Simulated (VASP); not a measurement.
# PtSe2 in VASP: single point with PBE

Aim: the single point of PtSe2 with PBE.

Everything below comes from runs of VASP 6.6.1. Logs are shortened: lines on timing, memory, paths and dates and some standing lists are left out, and cuts for length are marked.

## (1) The cell of the first run

The cell holds a slab with vacuum, 6 atoms: a = 3.710 Å, b = 3.710 Å, c = 40.900 Å, α = 90.00°, β = 90.00°, γ = 120.00°.

## (2) Single point, PBE

Input file INCAR:

```
  ALGO = Normal
  DIPOL = 0.5 0.5 0.500
  EDIFF = 1E-6
  ENCUT = 520
  GGA = PE
  IDIPOL = 3
  ISIF = 2
  ISMEAR = 0
  LASPH = True
  LCHARG = True
  LDIPOL = True
  LELF = True
  LREAL = False
  LVACPOTAV = True
  LVHAR = True
  LWAVE = False
  NBANDS = 31
  NELM = 60
  PREC = Accurate
  SIGMA = 0.01
```

Input file KPOINTS:

```
k-points
0
Gamma
  6 6 1
```

Input file POSCAR:

```
PtSe2
1.0
    3.7099653742      0.0000000000      0.0000000000
   -1.8549826871      3.2129242612      0.0000000000
    0.0000000000      0.0000000000     40.9000000000
Pt Se
2 4
Direct
    0.0000000000      0.0000000000      0.4243874778
    0.6666666667      0.3333333333      0.5756125222
    0.3333333333      0.6666666667      0.4566293747
    0.6666666667      0.3333333333      0.3920469516
    0.0000000000      0.0000000000      0.6079530484
    0.3333333333      0.6666666667      0.5433706253
```

Potentials or basis: VASP PAW PBE potentials, release 64 (Pt, Se).

Started as:

```sh
cat potpaw_PBE.64/Pt/POTCAR potpaw_PBE.64/Se/POTCAR > POTCAR
mpirun -np 1 vasp_std > vasp.out
```

OUTCAR:

```text
EDIFF = 1E-6
   ENCUT = 520
   GGA = PE
   ISIF = 2
   ISMEAR = 0
   LASPH = True
   LREAL = False
   NELM = 60
   PREC = Accurate

 ion  position               nearest neighbor table
   1  0.000  0.000  0.424-   3 2.52   3 2.52   3 2.52   4 2.52   4 2.52   4 2.52
   2  0.667  0.333  0.576-   6 2.52   6 2.52   6 2.52   5 2.52   5 2.52   5 2.52
   3  0.333  0.667  0.457-   1 2.52   1 2.52   1 2.52
   4  0.667  0.333  0.392-   1 2.52   1 2.52   1 2.52
   5  0.000  0.000  0.608-   2 2.52   2 2.52   2 2.52
   6  0.333  0.667  0.543-   2 2.52   2 2.52   2 2.52

  LATTYP: Found a hexagonal cell.
 ALAT       =     3.7099653742
 C/A-ratio  =    11.0243616516

  Lattice vectors:

 A1 = (   3.7099653742,   0.0000000000,   0.0000000000)
 A2 = (  -1.8549826871,   3.2129242612,   0.0000000000)
 A3 = (   0.0000000000,   0.0000000000,  40.9000000000)

Analysis of symmetry for initial positions (statically):
=====================================================================
 Subroutine PRICEL returns:
 Original cell was already a primitive cell.

 Routine SETGRP: Setting up the symmetry group for a
 hexagonal supercell.

 Subroutine GETGRP returns: Found 12 space group operations
 (whereof  6 operations were pure point group operations)
 out of a pool of 24 trial point group operations.

The static configuration has the point symmetry C_3v.
 The point group associated with its full space group is D_3d.

Analysis of symmetry for dynamics (positions and initial velocities):
=====================================================================
 Subroutine PRICEL returns:
 Original cell was already a primitive cell.

 Routine SETGRP: Setting up the symmetry group for a
 hexagonal supercell.

 Subroutine GETGRP returns: Found 12 space group operations
 (whereof  6 operations were pure point group operations)
 out of a pool of 24 trial point group operations.

The dynamic configuration has the point symmetry C_3v.
 The point group associated with its full space group is D_3d.

 Subroutine INISYM returns: Found 12 space group operations
 (whereof  6 operations are pure point group operations),
 and found     1 'primitive' translations

----------------------------------------------------------------------------------------

                                     Primitive cell

  volume of cell :     487.5214

  direct lattice vectors                    reciprocal lattice vectors
     3.709965374  0.000000000  0.000000000     0.269544295  0.155621471  0.000000000
    -1.854982687  3.212924261  0.000000000     0.000000000  0.311242942  0.000000000
     0.000000000  0.000000000 40.900000000     0.000000000  0.000000000  0.024449878

  length of vectors
     3.709965374  3.709965374 40.900000000     0.311242942  0.311242942  0.024449878

  position of ions in fractional coordinates (direct lattice)
     0.000000000  0.000000000  0.424387478
     0.666666667  0.333333333  0.575612522
     0.333333333  0.666666667  0.456629375
     0.666666667  0.333333333  0.392046952
     0.000000000  0.000000000  0.607953048
     0.333333333  0.666666667  0.543370625

  ion indices of the primitive-cell ions
   primitive index   ion index
                 1           1
                 2           2
                 3           3
                 4           4
                 5           5
                 6           6

----------------------------------------------------------------------------------------

 KPOINTS: k-points

Automatic generation of k-mesh.
 Grid dimensions read from file:
 generate k-points for:    6    6    1

 Generating k-lattice:

  Cartesian coordinates                     Fractional coordinates (reciprocal lattice)
     0.044924049  0.025936912  0.000000000     0.166666667  0.000000000  0.000000000
     0.000000000  0.051873824  0.000000000     0.000000000  0.166666667  0.000000000
     0.000000000  0.000000000  0.024449878     0.000000000  0.000000000  1.000000000

  Length of vectors
     0.051873824  0.051873824  0.024449878

  Shift w.r.t. Gamma in fractional coordinates (k-lattice)
     0.000000000  0.000000000  0.000000000

 Subroutine IBZKPT returns following result:
 ===========================================

 Found      7 irreducible k-points:

 Following reciprocal coordinates:
            Coordinates               Weight
  0.000000  0.000000  0.000000      1.000000
  0.166667  0.000000  0.000000      6.000000
  0.333333  0.000000  0.000000      6.000000
  0.500000 -0.000000  0.000000      3.000000
  0.166667  0.166667  0.000000      6.000000
  0.333333  0.166667  0.000000     12.000000
  0.333333  0.333333  0.000000      2.000000
   k-points           NKPTS =      7   k-points in BZ     NKDIM =      7   number of bands    NBANDS=     31
   number of dos      NEDOS =    301   number of ions     NIONS =      6
   total plane-waves  NPLWV = 250880
   dimension x,y,z NGX =    28 NGY =   28 NGZ =  320
   dimension x,y,z NGXF=    56 NGYF=   56 NGZF=  640
   ions per type =               2   4
   NGX,Y,Z   is equivalent  to a cutoff of  12.55, 12.55, 13.01 a.u.
   NGXF,Y,Z  is equivalent  to a cutoff of  25.09, 25.09, 26.01 a.u.
 SYSTEM =  unknown system
   PREC   = accura    normal or accurate (medium, high low for compatibility)
   ISTART =      0    job   : 0-new  1-cont  2-samecut
   ICHARG =      2    charge: 1-file 2-atom 10-const
   ISPIN  =      1    spin polarized calculation?
   LNONCOLLINEAR =      F non collinear calculations
   LSORBIT =      F    spin-orbit coupling
   LASPH  =      T    aspherical Exc in radial PAW
   ENCUT  =  520.0 eV  38.22 Ry    6.18 a.u.   6.90  6.90 76.05*2*pi/ulx,y,z
   NELM   =     60;   NELMIN=  2; NELMDL= -5     # of ELM steps
   EDIFF  = 0.1E-05   stopping-criterion for ELM
   LREAL  =      F    real-space projection
   EDIFFG = 0.1E-04   stopping-criterion for IOM
   NSW    =      0    number of steps for IOM
   IBRION =     -1    ionic relax: 0-MD 1-quasi-New 2-CG
   NFREE  =      0    steps in history (QN), initial steepest desc. (CG)
   ISIF   =      2    stress and relaxation
   ISYM   =      2    0-nonsym 1-usesym 2-fastsym
   POTIM  = 0.5000    time-step for ionic-motion
   TEBEG  =    0.0;   TEEND  =   0.0 temperature during run
   PSTRESS=    0.0 pullay stress
   NELECT =      44.0000    total number of electrons
   NUPDOWN=      -1.0000    fix difference up-down
   EMIN   =  10.00;   EMAX   =-10.00  energy-range for DOS
   EFERMI =   0.00;   METHOD = LEGACY
   ISMEAR =     0;   SIGMA  =   0.01  broadening in eV -4-tet -1-fermi 0-gaus
   EFERMI_NEDOS =   21; number of points for ismear=-14 and -15
   IALGO  =     38    algorithm
   IMIX   =      4    mixing-type and parameters
     AMIX     =   0.40;   BMIX     =  1.00
     AMIX_MAG =   1.60;   BMIX_MAG =  1.00
  volume/ion in A,a.u.               =      81.25       548.33
  Fermi-wavevector in a.u.,A,eV,Ry     =   0.734335  1.387693  7.336922  0.539249
  Thomas-Fermi vector in A             =   1.827263
   LORBIT       =      0    0 simple, 1 ext, 2 COOP (PROOUT), +10 PAW based schemes
   GGA     = PE    functional components
   LHFCALC =     F    Hartree Fock is set to
   AEXX    =    0.0000 exact exchange contribution
   IVDW    =     0    specifies the selected vdW correction
   LEPSILON=     F    determine dielectric tensor
   LRPA    =     F    only Hartree local field effects (RPA)
 non-spin polarized calculation
 Gauss-broadening in eV      SIGMA  =   0.01
  energy-cutoff  :      520.00
  volume of cell :      487.52
 maximum number of plane-waves:     13172
 NGX is ok and might be reduce to    28
   NGX = 13   NGY = 13   NGZ =153

 dipolmoment           0.000000      0.000000     -0.000000 electrons x Angstroem

 number of electron      44.0000002 magnetization

 dipolmoment           0.000000      0.000000      0.000000 electrons x Angstroem

 Free energy of the ion-electron system (eV)
  ---------------------------------------------------
  ext. energy  EPLUGINS =         0.00000000
  ---------------------------------------------------
  free energy    TOTEN  =       -28.53097084 eV

  energy without entropy =      -28.53097084  energy(sigma->0) =      -28.53097084

 E-fermi :  -2.5059     XC(G=0):  -3.0932

 val. band max:       -2.5566967010   @ k =   0.1667   0.0000   0.0000
 cond. band min:      -1.3633140187   @ k =   0.1667   0.0000   0.0000
 fundamental gap:      1.1933826824
 Fermi energy:        -2.5058880424

 k-point     1 :       0.0000    0.0000    0.0000
  band No.  band energies     occupation
      1     -16.9815      2.00000
      2     -16.9228      2.00000
      3     -15.2371      2.00000
      4     -15.1191      2.00000
      5      -8.2352      2.00000
      6      -8.0021      2.00000
[... 23 lines left out ...]
     30       2.6986      0.00000
     31       2.7645      0.00000

 k-point     2 :       0.1667    0.0000    0.0000
  band No.  band energies     occupation
      1     -16.6924      2.00000
      2     -16.6313      2.00000
      3     -15.2457      2.00000
      4     -15.1397      2.00000
      5      -8.1164      2.00000
      6      -8.0146      2.00000
[... 23 lines left out ...]
     30       3.3317      0.00000
     31       3.3596      0.00000

 k-point     3 :       0.3333    0.0000    0.0000
  band No.  band energies     occupation
      1     -15.9988      2.00000
      2     -15.9302      2.00000
      3     -15.2767      2.00000
      4     -15.1947      2.00000
      5      -8.3367      2.00000
      6      -8.2939      2.00000
[... 23 lines left out ...]
     30       3.7655      0.00000
     31       4.0843      0.00000

 k-point     4 :       0.5000   -0.0000    0.0000
  band No.  band energies     occupation
      1     -15.5431      2.00000
      2     -15.4607      2.00000
      3     -15.3167      2.00000
      4     -15.2550      2.00000
      5      -9.0459      2.00000
      6      -9.0274      2.00000
[... 23 lines left out ...]
     30       3.5211      0.00000
     31       4.5308      0.00000

 k-point     5 :       0.1667    0.1667    0.0000
  band No.  band energies     occupation
      1     -16.1942      2.00000
      2     -16.1281      2.00000
      3     -15.2653      2.00000
      4     -15.1770      2.00000
      5      -8.0116      2.00000
      6      -7.8831      2.00000
[... 23 lines left out ...]
     30       3.5423      0.00000
     31       4.0044      0.00000

 k-point     6 :       0.3333    0.1667    0.0000
  band No.  band energies     occupation
      1     -15.5745      2.00000
      2     -15.4951      2.00000
      3     -15.2958      2.00000
      4     -15.2307      2.00000
      5      -8.5954      2.00000
      6      -8.5655      2.00000
[... 23 lines left out ...]
     30       4.4743      0.00000
     31       4.7675      0.00000

 k-point     7 :       0.3333    0.3333    0.0000
  band No.  band energies     occupation
      1     -15.3783      2.00000
      2     -15.2668      2.00000
      3     -15.2668      2.00000
      4     -15.2360      2.00000
      5      -8.1932      2.00000
      6      -8.1932      2.00000
[... 23 lines left out ...]
     30       5.0906      0.00000
     31       5.0906      0.00000

------------------------ aborting loop because EDIFF is reached ----------------------------------------

 vacuum level on the upper side and lower side of the slab       (xc-potential included)        -0.143        -0.143

  FORCE on cell =-STRESS in cart. coord.  units (eV):
  Direction    XX          YY          ZZ          XY          YZ          ZX
  --------------------------------------------------------------------------------------
  -------------------------------------------------------------------------------------
  Total        2.0947055      2.0947055      1.2176821      0.0000000      0.0000000      0.0000000
  in kB        6.8839849      6.8839849      4.0017584      0.0000000      0.0000000      0.0000000
  external PRESSURE =       5.9232428 kB  Pullay stress =       0.0000000 kB

 VOLUME and BASIS-vectors are now :
 -----------------------------------------------------------------------------
  energy-cutoff  :      520.00
  volume of cell :      487.52
      direct lattice vectors                 reciprocal lattice vectors
     3.709965374  0.000000000  0.000000000     0.269544295  0.155621471  0.000000000
    -1.854982687  3.212924261  0.000000000     0.000000000  0.311242942  0.000000000
     0.000000000  0.000000000 40.900000000     0.000000000  0.000000000  0.024449878

 POSITION                                       TOTAL-FORCE (eV/Angst)
 -----------------------------------------------------------------------------------
      0.00000      0.00000     17.35745        -0.000000      0.000000     -0.063570
      1.85498      1.07097     23.54255         0.000000     -0.000000      0.063570
     -0.00000      2.14195     18.67614         0.000000     -0.000000     -0.018840
      1.85498      1.07097     16.03472        -0.000000      0.000000     -0.088947
      0.00000      0.00000     24.86528         0.000000     -0.000000      0.088947
     -0.00000      2.14195     22.22386        -0.000000      0.000000      0.018840
 -----------------------------------------------------------------------------------
    total drift:                               -0.000000      0.000000      0.000032

  FREE ENERGIE OF THE ION-ELECTRON SYSTEM (eV)
  ---------------------------------------------------
  free  energy   TOTEN  =       -28.5309708417 eV

  energy  without entropy=      -28.5309708417  energy(sigma->0) =      -28.53097084

 vacuum level on the upper side and lower side of the slab         2.778         2.778
```

Run time: 4.9 min. Hardware: 1 thread of AMD EPYC 7R13 (Zen 3), shared host; peak memory 0.52 GiB.

What came out:

```yaml
Free_energy: -28.5310 eV
Largest_force: 0.089 eV/Å
Band_gap_on_the_k_mesh: 1.19 eV
Ionisation_potential_of_the_upper_face: 5.33 eV
```

Forces in eV/Å, atoms in the order of the input:
```
Pt   0.000  0.000 -0.064
Pt   0.000  0.000  0.064
Se   0.000  0.000 -0.019
Se   0.000  0.000 -0.089
Se   0.000  0.000  0.089
Se   0.000  0.000  0.019
```

Caveat: spin-orbit coupling is left out, which moves the levels of the heavy elements.
